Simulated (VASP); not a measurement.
Calculation: PW91 GGA, VASP's PBE PAW potentials (set 64) (plane waves; VASP).

Input for VASP

INCAR:
```
EDIFFG = -0.01
PREC = Accurate
ENCUT = 520
LREAL = .False.   ! projection in real space or not
LASPH = .True.   ! aspherical one-centre terms
NELM = 100   ! most electronic steps
EDIFF = 1E-6
NSW = 60   ! most ionic steps
LWAVE = .False.
ALGO = Normal
ISIF = 3
GGA = 91   ! PW91
ISMEAR = 1   ! Methfessel-Paxton
LMAXMIX = 4   ! l cut-off of mixed one-centre charges
SYSTEM = Cd
LCHARG = .False.
SIGMA = 0.1   ! width (eV)
IBRION = 2   ! conjugate gradients
```

KPOINTS:
```
Regular mesh
0
gamma
12 12 6
0 0 0
```

### POSCAR
```
Cd
1
    1.5242263145    -2.6400377362     0.0000000000
    1.5242263145     2.6400377362     0.0000000000
    0.0000000000     0.0000000000     5.6839353688
Cd
2
Direct
  0.3333330000   0.6666670000   0.2500000000
  0.6666670000   0.3333330000   0.7500000000
```

POTCAR, in this order: Cd (PBE.64 set). Program: vasp_std.

The resulting files:

File OUTCAR:
```
 ion  position               nearest neighbor table
   1  0.333  0.667  0.250-   2 3.34   2 3.34   2 3.34   2 3.34   2 3.34   2 3.34
   2  0.667  0.333  0.750-   1 3.34   1 3.34   1 3.34   1 3.34   1 3.34   1 3.34
  LATTYP: Found a hexagonal cell.
 ALAT       =     3.0484529037
 C/A-ratio  =     1.8645311403
 Subroutine PRICEL returns:
 Original cell was already a primitive cell.
 Subroutine GETGRP returns: Found 24 space group operations
The static configuration has the point symmetry D_3d.
 The point group associated with its full space group is D_6h.
The dynamic configuration has the point symmetry D_3d.
 Subroutine INISYM returns: Found 24 space group operations
 Subroutine IBZKPT returns following result:
 Found     76 irreducible k-points:

 Following reciprocal coordinates:
            Coordinates               Weight
  0.000000  0.000000  0.000000      1.000000
  0.083333 -0.000000  0.000000      6.000000
  0.166667 -0.000000  0.000000      6.000000
  0.250000  0.000000  0.000000      6.000000
  0.333333 -0.000000  0.000000      6.000000
  0.416667  0.000000  0.000000      6.000000
  0.500000  0.000000  0.000000      3.000000
...
```

**OSZICAR**
```
       N       E                     dE             d eps       ncg     rms          rms(c)
DAV:   1     0.165376065502E+03    0.16538E+03   -0.13342E+04  2432   0.149E+03
DAV:   2     0.181703980490E+01   -0.16356E+03   -0.15895E+03  2488   0.369E+02
DAV:   3    -0.164598291750E+01   -0.34630E+01   -0.34590E+01  3048   0.640E+01
DAV:   4    -0.165012964200E+01   -0.41467E-02   -0.41466E-02  2744   0.195E+00
DAV:   5    -0.165014175317E+01   -0.12111E-04   -0.12111E-04  3104   0.986E-02    0.375E+00
DAV:   6    -0.153529959960E+01    0.11484E+00   -0.34452E-01  2600   0.745E+00    0.307E+00
DAV:   7    -0.152958271448E+01    0.57169E-02   -0.26917E-02  2712   0.161E+00    0.170E+00
DAV:   8    -0.152949495655E+01    0.87758E-04   -0.30596E-03  2656   0.763E-01    0.863E-02
DAV:   9    -0.152952837262E+01   -0.33416E-04   -0.32172E-05  3024   0.656E-02    0.361E-02
DAV:  10    -0.152956214989E+01   -0.33777E-04   -0.29426E-05  2712   0.606E-02    0.258E-03
DAV:  11    -0.152956206557E+01    0.84315E-07   -0.34514E-08  1752   0.207E-03
   1 F= -.15295621E+01 E0= -.15295250E+01  d E =-.152956E+01
       N       E                     dE             d eps       ncg     rms          rms(c)
DAV:   1    -0.160945399892E+01   -0.79892E-01   -0.31969E+00  2560   0.164E+01    0.127E+00
DAV:   2    -0.156311646623E+01    0.46338E-01   -0.29265E-02  2576   0.223E+00    0.737E-01
DAV:   3    -0.154039987585E+01    0.22717E-01   -0.41725E-02  2568   0.195E+00    0.220E-01
DAV:   4    -0.154069724030E+01   -0.29736E-03   -0.31432E-03  2616   0.761E-01    0.188E-01
DAV:   5    -0.154070315635E+01   -0.59161E-05   -0.15508E-05  2856   0.633E-02    0.675E-02
DAV:   6    -0.154069657227E+01    0.65841E-05   -0.27044E-05  2640   0.524E-02    0.509E-02
DAV:   7    -0.154069567858E+01    0.89369E-06   -0.84315E-07  1584   0.924E-03
   2 F= -.15406957E+01 E0= -.15410834E+01  d E =-.111336E-01
       N       E                     dE             d eps       ncg     rms          rms(c)
DAV:   1    -0.175469818921E+01   -0.21400E+00   -0.94958E+00  2576   0.282E+01    0.218E+00
DAV:   2    -0.161469468923E+01    0.14000E+00   -0.93047E-02  2552   0.369E+00    0.127E+00
DAV:   3    -0.154634551519E+01    0.68349E-01   -0.13106E-01  2600   0.331E+00    0.385E-01
DAV:   4    -0.154717725999E+01   -0.83174E-03   -0.87180E-03  2608   0.123E+00    0.335E-01
DAV:   5    -0.154718649931E+01   -0.92393E-05   -0.45421E-05  2728   0.108E-01    0.112E-01
DAV:   6    -0.154717236880E+01    0.14131E-04   -0.65027E-05  2584   0.729E-02    0.919E-02
DAV:   7    -0.154716941264E+01    0.29562E-05   -0.29460E-06  1984   0.174E-02    0.556E-02
DAV:   8    -0.154716849885E+01    0.91380E-06   -0.16542E-06  1912   0.106E-02
   3 F= -.15471685E+01 E0= -.15469223E+01  d E =-.176064E-01
       N       E                     dE             d eps       ncg     rms          rms(c)
DAV:   1    -0.155179617636E+01   -0.46268E-02   -0.19839E-01  2544   0.408E+00    0.320E-01
DAV:   2    -0.154876141262E+01    0.30348E-02   -0.18295E-03  2544   0.570E-01    0.185E-01
DAV:   3    -0.154734373455E+01    0.14177E-02   -0.26789E-03  2568   0.488E-01    0.529E-02
DAV:   4    -0.154736220118E+01   -0.18467E-04   -0.19684E-04  2592   0.189E-01    0.492E-02
DAV:   5    -0.154736169261E+01    0.50857E-06   -0.77411E-07  1776   0.929E-03
   4 F= -.15473617E+01 E0= -.15471712E+01  d E =-.177996E-01
       N       E                     dE             d eps       ncg     rms          rms(c)
DAV:   1    -0.164073488587E+01   -0.93373E-01   -0.19252E+00  2432   0.179E+01    0.229E+00
DAV:   2    -0.155635156520E+01    0.84383E-01   -0.23453E-01  2472   0.650E+00    0.692E-01
DAV:   3    -0.155021822594E+01    0.61333E-02   -0.11419E-02  2744   0.121E+00    0.573E-01
DAV:   4    -0.154859451128E+01    0.16237E-02   -0.14568E-03  2656   0.323E-01    0.624E-02
DAV:   5    -0.154858852573E+01    0.59856E-05   -0.65745E-05  2720   0.922E-02    0.392E-02
DAV:   6    -0.154859252279E+01   -0.39971E-05   -0.17615E-05  2960   0.464E-02    0.135E-02
DAV:   7    -0.154859148189E+01    0.10409E-05   -0.26909E-06  1768   0.216E-02    0.295E-03
DAV:   8    -0.154859148819E+01   -0.63055E-08   -0.70087E-08  1264   0.222E-03
   5 F= -.15485915E+01 E0= -.15483925E+01  d E =-.122980E-02
       N       E                     dE             d eps       ncg     rms          rms(c)
DAV:   1    -0.155054537456E+01   -0.19539E-02   -0.39790E-02  2432   0.255E+00    0.315E-01
DAV:   2    -0.154875753692E+01    0.17878E-02   -0.50876E-03  2472   0.956E-01    0.929E-02
DAV:   3    -0.154863961141E+01    0.11793E-03   -0.23899E-04  2728   0.171E-01    0.755E-02
DAV:   4    -0.154861819186E+01    0.21420E-04   -0.31739E-05  2664   0.481E-02    0.749E-03
DAV:   5    -0.154861834199E+01   -0.15013E-06   -0.11640E-06  1704   0.133E-02
   6 F= -.15486183E+01 E0= -.15484164E+01  d E =-.125665E-02
       N       E                     dE             d eps       ncg     rms          rms(c)
DAV:   1    -0.154870432104E+01   -0.86129E-04   -0.18191E-03  2432   0.546E-01    0.672E-02
DAV:   2    -0.154862009625E+01    0.84225E-04   -0.23283E-04  2472   0.205E-01    0.207E-02
DAV:   3    -0.154861512258E+01    0.49737E-05   -0.11011E-05  2712   0.367E-02    0.168E-02
DAV:   4    -0.154861556658E+01   -0.44400E-06   -0.15455E-06  1920   0.106E-02
   7 F= -.15486156E+01 E0= -.15484130E+01  d E =-.125387E-02
       N       E                     dE             d eps       ncg     rms          rms(c)
DAV:   1    -0.154909464232E+01   -0.47952E-03   -0.19299E-02  2560   0.127E+00    0.103E-01
DAV:   2    -0.154879207498E+01    0.30257E-03   -0.22856E-04  2568   0.201E-01    0.574E-02
DAV:   3    -0.154865580531E+01    0.13627E-03   -0.21177E-04  2560   0.135E-01    0.187E-02
DAV:   4    -0.154865448611E+01    0.13192E-05   -0.20088E-05  2696   0.544E-02    0.111E-02
DAV:   5    -0.154865444988E+01    0.36232E-07   -0.94888E-07  1376   0.124E-02
   8 F= -.15486544E+01 E0= -.15484490E+01  d E =-.388833E-04
```

OUTCAR:
```
------------------------ aborting loop because EDIFF is reached ----------------------------------------
  FORCE on cell =-STRESS in cart. coord.  units (eV):
  Direction    XX          YY          ZZ          XY          YZ          ZX
  --------------------------------------------------------------------------------------
  Total       -0.0093992     -0.0093992      0.0008137      0.0000000      0.0000000      0.0000000
  in kB       -0.3245968     -0.3245969      0.0281022      0.0000000      0.0000000      0.0000000
  external PRESSURE =      -0.2070305 kB  Pullay stress =       0.0000000 kB
  volume of cell :       46.39
      direct lattice vectors                 reciprocal lattice vectors
     1.500622693 -2.599155049  0.000000000     0.333195015 -0.192370209 -0.000000000
     1.500622693  2.599155049  0.000000000     0.333195015  0.192370209  0.000000000
     0.000000000 -0.000000000  5.947367402    -0.000000000  0.000000000  0.168141622
 POSITION                                       TOTAL-FORCE (eV/Angst)
 -----------------------------------------------------------------------------------
      1.50062      0.86639      1.48684         0.000000     -0.000000      0.000000
      1.50062     -0.86639      4.46053        -0.000000      0.000000     -0.000000
 -----------------------------------------------------------------------------------
    total drift:                                0.000014      0.000203      0.000001
  FREE ENERGIE OF THE ION-ELECTRON SYSTEM (eV)
  ---------------------------------------------------
  free  energy   TOTEN  =        -1.5486544499 eV

  energy  without entropy=       -1.5480382064  energy(sigma->0) =       -1.54844904

 reached required accuracy - stopping structural energy minimisation
```
(Selected blocks of OUTCAR.)

CONTCAR:
```
Cd
   1.00000000000000
     1.5006226925010395   -2.5991550487854775    0.0000000000000000
     1.5006226925010395    2.5991550487854775    0.0000000000000000
     0.0000000000000000   -0.0000000000000000    5.9473674016107134
  Cd
     2
Direct
     0.3333330000000032    0.6666669999999968    0.2500000000000000
     0.6666669999999968    0.3333330000000032    0.7500000000000000
```

The compound is Cd in the hcp structure. This run relaxes it. Symmetry was kept, so distortions that lower it aren't found. The start is the result of an earlier pass, yet c still grows from 5.68 to 5.95 Å while a shrinks. Cadmium's energy is flat along c/a, so the axes are sensitive to k-mesh and smearing. Only one mesh and width were run here, so don't take this c/a as the functional's converged value.
